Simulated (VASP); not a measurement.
```yaml
crystal:
  lattice:
    - [0.00000, 2.75183, 2.75183]
    - [2.75183, 0.00000, 2.75183]
    - [2.75183, 2.75183, 0.00000]
  atoms:
    - { symbol: Mg, position: [0.00000, 0.00000, 0.00000] }
    - { symbol: Se, position: [0.50000, 0.50000, 0.50000] }
```

These are PBE GGA, VASP's PBE PAW potentials (set 64) (plane waves; VASP) values and carry that method's errors. Settings: 480 eV cut-off, 8×8×8 Γ-centred mesh, Gaussian smearing of 0.050 eV, potentials Mg Se.

Stress in GPa, positive for a compressed cell; the cube axes lie along x, y and z, and the ions stay on their sites.

```
strain                                      σxx    σyy    σzz
----------------------------------------  -----  -----  -----
none                                       0.03   0.03   0.03
εxx = +0.5 %                              -0.53  -0.14  -0.14
εxx = -2.0 %, εzz = -2.0 %                 3.44   1.45   3.44
εxx = +1.5 %, εyy = +1.5 %, εzz = +1.5 %  -2.47  -2.47  -2.47
```

### Question
Fit C11 and C12 to these rows, and predict the stress for εxx = +3.0 %, εyy = +3.0 %, εzz = +3.0 %.

### Answer
Least squares on Δσ_i = −C11 ε_i − C12 (ε_j + ε_k) over all components shown gives C11 = 127 GPa and C12 = 29 GPa, and so σxx, σyy, σzz = -5.49, -5.49, -5.49 GPa. The run gave -4.49, -4.49, -4.49 GPa; the difference holds the non-linear terms and numerical noise.

Left out are shears, moved atoms, failed runs and, from the fit, strains over 2.5 %.

The compound is MgSe in the rock salt structure.
